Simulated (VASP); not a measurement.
# YNiC2 with rev-vdW-DF2 + U: from relaxation to properties, part 10 of 11

What structure and properties does rev-vdW-DF2 + U give YNiC2, and how near are they to the measured ones? The start is a computed cell from the Materials Project.

VASP 6.6.1, plane waves and PAW; the level of theory is named at each step.

Still holding for the runs below: This run allows spin, but its moments start at zero, where symmetry between the spins tends to hold them, although Ni can carry a moment. Its electron count is odd, so without a moment it is a metal by construction. A U on the itinerant d states of such a compound is hard to justify; it moves the bands at the Fermi level.

So far. Step 10 (Band structure (rev-vdW-DF2 + U)): Of the bands kept, 1 crosses the Fermi level on this path. Step 11 (Total and projected DOS (rev-vdW-DF2 + U)): The finer mesh and the other smearing move the Fermi level by +0.03 eV from the 8×8×8 run, a small shift, which tests the Fermi level alone. Of the states within 0.3 eV of the Fermi level, the largest shares in the PAW spheres are Y d 28 %, Ni d 23 % and C p 12 %. The relaxed cell has a, b, c = 3.551, 4.466, 5.954 Å (conventional setting).

### Step 12. Vibrations at Γ (rev-vdW-DF2 + U)

Level of this step: rev-vdW-DF2, DFT+U (Ni d 5 eV), zero-moment start; plane waves and PAW (Y_sv, Ni, C) (VASP).

Zone-centre modes test whether the atoms sit at a minimum within this cell. IBRION = 6 takes the force constants from differences of forces between displaced cells, so the forces must be tight.

INCAR reads:

```
SYSTEM = YNiC2
PREC = Accurate
ENCUT = 520
EDIFF = 1E-08
NELM = 100
ISMEAR = 1
SIGMA = 0.2
LREAL = .FALSE.
ALGO = Normal
GGA = MK
AGGAC = 0
LUSE_VDW = .TRUE.
PARAM1 = 0.1234
PARAM2 = 0.711357
ZAB_VDW = -1.8867
LASPH = .TRUE.
NBANDS = 22
ISPIN = 2
MAGMOM = 0 0 -0 -0
LDAU = .TRUE.
LDAUTYPE = 2
LDAUL = -1 2 -1
LDAUU = 0 5 0
LDAUJ = 0 0 0
LDAUPRINT = 1
LMAXMIX = 4
LORBIT = 11
LWAVE = .FALSE.
LCHARG = .FALSE.
KPAR = 8
IBRION = 6
NFREE = 2
POTIM = 0.015
ISIF = 2
NSW = 1
```

POSCAR reads:

```
YNiC2
1.0
    3.5512842916      0.0000000000      0.0000000000
    0.0000000000      2.2331535195      2.9770357815
    0.0000000000     -2.2331535195      2.9770357815
Y Ni C
1 1 2
Direct
    0.0000000000      0.0029138797      0.0029138797
    0.5000000000      0.6118816285      0.6118816285
    0.5000000000      0.4574592388      0.1507452529
    0.5000000000      0.1507452529      0.4574592388
```

KPOINTS reads:

```
Automatic mesh
0
Gamma
11 11 11
0 0 0
```

The projector-augmented-wave data sets are Y_sv, Ni and C (PBE family, release 64).

The run is started by

```console
mpirun -np 8 vasp_std
```

The log of the run:

```text
[... set-up lines as in an earlier step ...]
 entering main loop
       N       E                     dE             d eps       ncg     rms          rms(c)
DAV:   1     0.182468611354E+03    0.18247E+03   -0.14158E+04 19016   0.147E+03
DAV:   2    -0.114339310480E+02   -0.19390E+03   -0.18253E+03 20374   0.336E+02
DAV:   3    -0.268320367816E+02   -0.15398E+02   -0.15035E+02 23454   0.932E+01
DAV:   4    -0.274115485602E+02   -0.57951E+00   -0.57758E+00 25806   0.160E+01
DAV:   5    -0.274271436933E+02   -0.15595E-01   -0.15588E-01 24678   0.257E+00    0.348E+01
DAV:   6    -0.267758879258E+02    0.65126E+00   -0.69777E+01 27718   0.102E+02    0.276E+01
DAV:   7    -0.229051673973E+02    0.38707E+01   -0.24009E+01 22862   0.915E+01    0.219E+01
DAV:   8    -0.227994120007E+02    0.10576E+00   -0.26200E+00 27900   0.154E+01    0.130E+01
DAV:   9    -0.227989223542E+02    0.48965E-03   -0.16370E-01 26210   0.313E+00    0.104E+00
DAV:  10    -0.227950440328E+02    0.38783E-02   -0.45608E-02 28078   0.289E+00    0.676E-01
DAV:  11    -0.227945491859E+02    0.49485E-03   -0.74695E-03 25878   0.122E+00    0.259E-01
DAV:  12    -0.227947197014E+02   -0.17052E-03   -0.74982E-04 24746   0.383E-01    0.841E-02
DAV:  13    -0.227946961100E+02    0.23591E-04   -0.21943E-04 26500   0.197E-01    0.217E-02
DAV:  14    -0.227947021477E+02   -0.60377E-05   -0.23211E-05 29604   0.434E-02    0.118E-02
DAV:  15    -0.227947025326E+02   -0.38495E-06   -0.25900E-06 25858   0.214E-02    0.953E-03
DAV:  16    -0.227947025121E+02    0.20456E-07   -0.14453E-06 29082   0.157E-02    0.238E-03
DAV:  17    -0.227947024938E+02    0.18393E-07   -0.29901E-07 28114   0.524E-03    0.182E-03
DAV:  18    -0.227947025068E+02   -0.13078E-07   -0.18956E-08 15300   0.112E-03    0.885E-04
DAV:  19    -0.227947025165E+02   -0.97061E-08   -0.26271E-09  9822   0.555E-04
   1 F= -.22794703E+02 E0= -.22794795E+02  d E =0.278784E-03  mag=     0.0000
 Found     9 degrees of freedom:
 Finite differences POTIM= 0.01500 DOF=   9
 bond charge predicted
       N       E                     dE             d eps       ncg     rms          rms(c)
DAV:   1    -0.227921939339E+02    0.25086E-02   -0.21145E-01 32232   0.407E+00    0.476E-01
DAV:   2    -0.227938764202E+02   -0.16825E-02   -0.18461E-02 39152   0.782E-01    0.269E-01
DAV:   3    -0.227938726917E+02    0.37285E-05   -0.17473E-04 39352   0.118E-01    0.907E-02
DAV:   4    -0.227938796537E+02   -0.69621E-05   -0.42536E-05 43576   0.839E-02    0.185E-02
DAV:   5    -0.227938782140E+02    0.14397E-05   -0.24555E-05 37926   0.744E-02    0.108E-02
DAV:   6    -0.227938776083E+02    0.60572E-06   -0.34982E-06 41750   0.281E-02    0.213E-03
DAV:   7    -0.227938776583E+02   -0.49957E-07   -0.43277E-07 39722   0.517E-03    0.790E-04
DAV:   8    -0.227938776663E+02   -0.80404E-08   -0.33300E-08 32832   0.149E-03
   2 F= -.22793878E+02 E0= -.22793969E+02  d E =0.275214E-03  mag=     0.0000
[... from here on, the cycles between the ionic steps are left out ...]
   3 F= -.22793878E+02 E0= -.22793969E+02  d E =0.275207E-03  mag=     0.0000
   4 F= -.22793897E+02 E0= -.22793991E+02  d E =0.282549E-03  mag=    -0.0000
   5 F= -.22793897E+02 E0= -.22793991E+02  d E =0.282546E-03  mag=     0.0000
   6 F= -.22793861E+02 E0= -.22794019E+02  d E =0.474307E-03  mag=    -0.0000
   7 F= -.22793800E+02 E0= -.22793818E+02  d E =0.517679E-04  mag=     0.0000
   8 F= -.22793962E+02 E0= -.22794055E+02  d E =0.280677E-03  mag=     0.0000
   9 F= -.22793962E+02 E0= -.22794055E+02  d E =0.280697E-03  mag=     0.0000
  10 F= -.22792723E+02 E0= -.22792812E+02  d E =0.267750E-03  mag=    -0.0000
  11 F= -.22792723E+02 E0= -.22792812E+02  d E =0.267747E-03  mag=    -0.0000
  12 F= -.22792304E+02 E0= -.22792373E+02  d E =0.207198E-03  mag=     0.0000
  13 F= -.22793348E+02 E0= -.22793463E+02  d E =0.343972E-03  mag=    -0.0000
  14 F= -.22794135E+02 E0= -.22794231E+02  d E =0.289641E-03  mag=    -0.0000
  15 F= -.22794135E+02 E0= -.22794231E+02  d E =0.289560E-03  mag=    -0.0000
  16 F= -.22789946E+02 E0= -.22790081E+02  d E =0.406706E-03  mag=    -0.0000
  17 F= -.22789476E+02 E0= -.22789518E+02  d E =0.127987E-03  mag=     0.0000
  18 F= -.22793500E+02 E0= -.22793567E+02  d E =0.198862E-03  mag=    -0.0000
 Finite differences progress:
  Degree of freedom:   9/  9
  Displacement:        1/  2
  Total:              17/ 18
 bond charge predicted
       N       E                     dE             d eps       ncg     rms          rms(c)
DAV:   1    -0.227924321794E+02    0.10682E-02   -0.16324E+00 32208   0.726E+00    0.498E-01
DAV:   2    -0.227932606971E+02   -0.82852E-03   -0.23969E-02 39860   0.114E+00    0.285E-01
DAV:   3    -0.227930420931E+02    0.21860E-03   -0.20111E-03 47064   0.492E-01    0.116E-01
DAV:   4    -0.227930257803E+02    0.16313E-04   -0.15163E-03 38844   0.563E-01    0.787E-02
DAV:   5    -0.227929958577E+02    0.29923E-04   -0.24073E-04 42572   0.230E-01    0.275E-02
DAV:   6    -0.227930002709E+02   -0.44132E-05   -0.15767E-05 48618   0.371E-02    0.672E-03
DAV:   7    -0.227930006504E+02   -0.37941E-06   -0.15179E-06 47156   0.123E-02    0.424E-03
DAV:   8    -0.227930008268E+02   -0.17650E-06   -0.31761E-07 49072   0.608E-03    0.143E-03
DAV:   9    -0.227930008716E+02   -0.44740E-07   -0.99072E-08 41450   0.352E-03    0.626E-04
DAV:  10    -0.227930008820E+02   -0.10415E-07   -0.17572E-08 17694   0.147E-03    0.273E-04
DAV:  11    -0.227930008844E+02   -0.23797E-08   -0.82598E-09 19624   0.754E-04
  19 F= -.22793001E+02 E0= -.22793115E+02  d E =0.343643E-03  mag=    -0.0000
 Finite differences progress:
  Degree of freedom:   9/  9
  Displacement:        2/  2
  Total:              18/ 18
```

Run time: 38 min. Hardware: 8 MPI ranks of AMD EPYC 7R43, shared host; peak memory 15 GiB.

From OUTCAR (step 12):

```text
   k-points           NKPTS =    216   k-points in BZ     NKDIM =    216   number of bands    NBANDS=     22

   NELECT =      29.0000    total number of electrons

atom =   2  type =  2  l = 2

 onsite density matrix

spin component  1

  0.8869 -0.0000  0.0000 -0.0003  0.0000
 -0.0000  0.7574 -0.0014 -0.0000 -0.0007
  0.0000 -0.0014  0.9017  0.0000  0.0176
 -0.0003 -0.0000  0.0000  0.9368 -0.0000
  0.0000 -0.0007  0.0176 -0.0000  0.8942

spin component  2

  0.8869  0.0000 -0.0000 -0.0003 -0.0000
  0.0000  0.7574 -0.0014  0.0000 -0.0007
 -0.0000 -0.0014  0.9017 -0.0000  0.0176
 -0.0003  0.0000 -0.0000  0.9368  0.0000
 -0.0000 -0.0007  0.0176  0.0000  0.8942

 occupancies and eigenvectors

  o =  0.7573  v =  0.0000  0.0000  0.0000  0.0000  0.0000 -0.0000  1.0000  0.0091 -0.0000  0.0041      0.0000  0.0000  0.0000  0.0000  0.0000  0.0000  0.0000  0.0000  0.0000  0.0000
  o =  0.7573  v =  0.0000  1.0000  0.0091  0.0000  0.0041  0.0000  0.0000  0.0000  0.0000  0.0000      0.0000  0.0000  0.0000  0.0000  0.0000  0.0000  0.0000  0.0000  0.0000  0.0000
  o =  0.8799  v =  0.0000  0.0000  0.0000  0.0000  0.0000  0.0000  0.0026 -0.6295 -0.0000  0.7770      0.0000  0.0000  0.0000  0.0000  0.0000  0.0000  0.0000  0.0000  0.0000  0.0000
  o =  0.8799  v = -0.0000  0.0026 -0.6295  0.0000  0.7770  0.0000  0.0000  0.0000  0.0000  0.0000      0.0000  0.0000  0.0000  0.0000  0.0000  0.0000  0.0000  0.0000  0.0000  0.0000
  o =  0.8869  v =  0.0000  0.0000  0.0000  0.0000  0.0000 -1.0000 -0.0000 -0.0000 -0.0050 -0.0000      0.0000  0.0000  0.0000  0.0000  0.0000  0.0000  0.0000  0.0000  0.0000  0.0000
  o =  0.8869  v =  1.0000 -0.0000 -0.0000  0.0050 -0.0000  0.0000  0.0000  0.0000  0.0000  0.0000      0.0000  0.0000  0.0000  0.0000  0.0000  0.0000  0.0000  0.0000  0.0000  0.0000
  o =  0.9160  v =  0.0000  0.0000  0.0000  0.0000  0.0000  0.0000  0.0097 -0.7769  0.0000 -0.6295      0.0000  0.0000  0.0000  0.0000  0.0000  0.0000  0.0000  0.0000  0.0000  0.0000
  o =  0.9160  v =  0.0000 -0.0097  0.7769  0.0000  0.6295  0.0000  0.0000  0.0000  0.0000  0.0000      0.0000  0.0000  0.0000  0.0000  0.0000  0.0000  0.0000  0.0000  0.0000  0.0000
  o =  0.9368  v =  0.0000  0.0000  0.0000  0.0000  0.0000 -0.0050 -0.0000  0.0000  1.0000  0.0000      0.0000  0.0000  0.0000  0.0000  0.0000  0.0000  0.0000  0.0000  0.0000  0.0000
  o =  0.9368  v = -0.0050  0.0000 -0.0000  1.0000 -0.0000  0.0000  0.0000  0.0000  0.0000  0.0000      0.0000  0.0000  0.0000  0.0000  0.0000  0.0000  0.0000  0.0000  0.0000  0.0000

 E-fermi :   6.8512

 spin component 1
 k-point     1 :       0.0000    0.0000    0.0000
  band No.  band energies     occupation
    ...
     10       2.8669      1.00000
     11       3.5075      1.00000
     12       3.7274      1.00000
     13       4.9260      1.00000
     14       5.2689      1.00000
     15       7.1980     -0.01708
     16       7.4283     -0.00017
     17       8.8435     -0.00000
     18      10.5527     -0.00000
     19      10.5886     -0.00000
    ...

 k-point     2 :       0.0909    0.0000    0.0000
  band No.  band energies     occupation
    ...
     10       3.2291      1.00000
     11       3.4923      1.00000
     12       3.7339      1.00000
     13       4.8474      1.00000
     14       5.3114      1.00000
     15       7.2942     -0.00375
     16       7.3664     -0.00082
     17       8.5992     -0.00000
     18      10.0160     -0.00000
     19      10.8611      0.00000
    ...

Total vdW correction in eV:      3.8955380

  Total       -0.0067314      0.0884378     -0.1091354      0.0000000      0.0083602      0.0000000
  in kB       -0.2283995      3.0007542     -3.7030377      0.0000000      0.2836673      0.0000000
  external PRESSURE =      -0.3102277 kB  Pullay stress =       0.0000000 kB

 POSITION                                       TOTAL-FORCE (eV/Angst)
 -----------------------------------------------------------------------------------
[...]
1.775642 -0.684939  1.810647     0.000000   -0.592443    0.246879

   5 f  =   11.425575 THz    71.789007 2PiTHz  381.116169 cm-1    47.252361 meV
             X         Y         Z           dx          dy          dz
      0.000000  0.000000  0.017349     0.000000    0.000000   -0.000000
      1.775642  0.000000  3.643187     0.000000   -0.000000    0.000000
      1.775642  0.684939  1.810647    -0.707107   -0.000000    0.000000
      1.775642 -0.684939  1.810647     0.707107    0.000000    0.000000

   6 f  =    9.348310 THz    58.737163 2PiTHz  311.826054 cm-1    38.661486 meV
             X         Y         Z           dx          dy          dz
      0.000000  0.000000  0.017349    -0.249282    0.000000   -0.000000
      1.775642  0.000000  3.643187    -0.285765   -0.000000    0.000000
      1.775642  0.684939  1.810647     0.654292   -0.000000    0.000000
      1.775642 -0.684939  1.810647     0.654292    0.000000    0.000000

   7 f  =    6.091337 THz    38.273000 2PiTHz  203.185134 cm-1    25.191735 meV
             X         Y         Z           dx          dy          dz
      0.000000  0.000000  0.017349     0.000000   -0.000000   -0.683665
      1.775642  0.000000  3.643187     0.000000    0.000000    0.688838
      1.775642  0.684939  1.810647    -0.000000   -0.027729    0.168177
      1.775642 -0.684939  1.810647    -0.000000    0.027729    0.168177

   8 f  =    5.923026 THz    37.215471 2PiTHz  197.570889 cm-1    24.495657 meV
             X         Y         Z           dx          dy          dz
      0.000000  0.000000  0.017349    -0.647836    0.000000    0.000000
      1.775642  0.000000  3.643187     0.759413   -0.000000   -0.000000
      1.775642  0.684939  1.810647     0.042428   -0.000000    0.000000
      1.775642 -0.684939  1.810647     0.042428   -0.000000   -0.000000

   9 f  =    5.898088 THz    37.058782 2PiTHz  196.739051 cm-1    24.392522 meV
             X         Y         Z           dx          dy          dz
      0.000000  0.000000  0.017349    -0.000000   -0.684702    0.000000
      1.775642  0.000000  3.643187     0.000000    0.661311   -0.000000
      1.775642  0.684939  1.810647     0.000000    0.200274   -0.082555
      1.775642 -0.684939  1.810647     0.000000    0.200274    0.082555

  10 f/i=    0.001637 THz     0.010284 2PiTHz    0.054597 cm-1     0.006769 meV
             X         Y         Z           dx          dy          dz
      0.000000  0.000000  0.017349    -0.000000    0.719678   -0.000000
      1.775642  0.000000  3.643187    -0.000000    0.584914   -0.000000
      1.775642  0.684939  1.810647    -0.000000    0.264517   -0.000022
      1.775642 -0.684939  1.810647    -0.000000    0.264517    0.000022

  11 f/i=    0.002289 THz     0.014384 2PiTHz    0.076360 cm-1     0.009467 meV
             X         Y         Z           dx          dy          dz
      0.000000  0.000000  0.017349    -0.000000    0.000000    0.719587
      1.775642  0.000000  3.643187    -0.000000    0.000000    0.585016
      1.775642  0.684939  1.810647    -0.000000   -0.000012    0.264529
      1.775642 -0.684939  1.810647    -0.000000    0.000012    0.264529

  12 f/i=    0.003609 THz     0.022676 2PiTHz    0.120382 cm-1     0.014925 meV
             X         Y         Z           dx          dy          dz
      0.000000  0.000000  0.017349     0.719838    0.000000    0.000000
      1.775642  0.000000  3.643187     0.584491    0.000000    0.000000
      1.775642  0.684939  1.810647     0.264767    0.000000    0.000000
      1.775642 -0.684939  1.810647     0.264767    0.000000    0.000000

 ELASTIC MODULI CONTR FROM IONIC RELAXATION (kBar)
 Direction    XX          YY          ZZ          XY          YZ          ZX
 --------------------------------------------------------------------------------
 XX         -31.8912    -68.8462     65.6976      0.0000     -0.0000      0.0000
 YY         -68.8462  -1413.7504      7.2708      0.0000     -0.0000     -0.0000
 ZZ          65.6976      7.2708   -159.4641      0.0000      0.0000     -0.0000
 XY           0.0000      0.0000      0.0000     -0.3739      0.0000      0.0000
 YZ          -0.0000     -0.0000      0.0000      0.0000    -23.4582     -0.0000
 ZX           0.0000     -0.0000     -0.0000      0.0000     -0.0000    -25.9564
 --------------------------------------------------------------------------------

 magnetization (x)
# of ion       s       p       d       f       tot
--------------------------------------------------
    1        0.000   0.000  -0.000   0.000   0.000
    2       -0.000   0.000   0.000   0.000   0.000
    3        0.000   0.000   0.000   0.000   0.000
    4        0.000   0.000   0.000   0.000   0.000
--------------------------------------------------
tot          0.000   0.000  -0.000   0.000   0.000

[... 7 parts as in an earlier step ...]

[... 9 further parts left out ...]
```

CONTCAR:

```
YNiC2
   1.00000000000000
     3.5512842916000000    0.0000000000000000    0.0000000000000000
     0.0000000000000000    2.2331535195000001    2.9770357815000001
     0.0000000000000000   -2.2331535195000001    2.9770357815000001
  Y               Ni              C
     1     1     2
Direct
     0.0000000000000000    0.0029138797000030    0.0029138797000030
     0.5000000000000000    0.6118816285000008    0.6118816285000008
     0.5000000000000000    0.4549399543336824    0.1482259684336859
     0.5000000000000000    0.1507452529000020    0.4574592387999985
```

The last energy, forces, stress and levels in OUTCAR belong to the last displaced cell, not to the cell of POSCAR.

Numbers from this step:

```
bands                     : 22
pressure of the cell      : -0.02328 GPa
largest force of the cell : 0.03699 eV/Å
```

The modes at Γ (shares of kinetic energy by element, %):

```csv
mode,frequency (cm⁻¹),symmetry,Y %,Ni %,C %
1,-0.1,acoustic,52,34,14
2,-0.1,acoustic,52,34,14
3,-0.1,acoustic,52,34,14
4,196.7,B,47,44,9
5,197.6,B,42,58,0
6,203.2,A1,47,47,6
7,311.8,B,6,8,86
8,381.1,A2,0,0,100
9,517.5,B,1,17,82
10,524.4,A1,1,18,81
11,606.7,B,0,6,94
12,1344.7,A1,0,0,99
```

Displacements in mode 4 (196.7 cm⁻¹), the largest set to 1:
```
Y1   0.00 -0.84  0.00
Ni2  0.00  1.00  0.00
C3   0.00  0.67 -0.28
C4   0.00  0.67  0.28
```

Displacements in mode 12 (1344.7 cm⁻¹), the largest set to 1:
```
Y1   0.00  0.00  0.01
Ni2  0.00  0.00 -0.04
C3   0.00 -1.00  0.08
C4   0.00  1.00  0.08
```

The three acoustic modes lie within 0.1 cm⁻¹ of zero, and all others are real. By the characters of their eigenvectors the optical modes sort into (cm⁻¹) Raman active: B 197, B 198, A1 203, B 312, A2 381, B 517, A1 524, B 607, A1 1345; infrared active: B 197, B 198, A1 203, B 312, B 517, A1 524, B 607, A1 1345. B labels carry no number here, since it depends on the setting of the axes.

[end of part 10 of 11]

[Lines on the potential files, build, host, timing and source positions are cut from VASP's logs without a mark.]

[Logs are printed without paths, hosts, clocks, repeated set-up lines and the standing remarks that a program may print on its own settings, such as how far it seeks lower states.]

[Hosts, paths, dates, database ids (printed as entryN), source tags and the programs' standing remarks are cut or masked in the printed files.]

[A measured line is paired with the nearest computed mode of its activity, which favours agreement.]

[In band tables of VASP the shares of atoms and orbitals are scaled to a sum of 1 inside the atoms' spheres.]
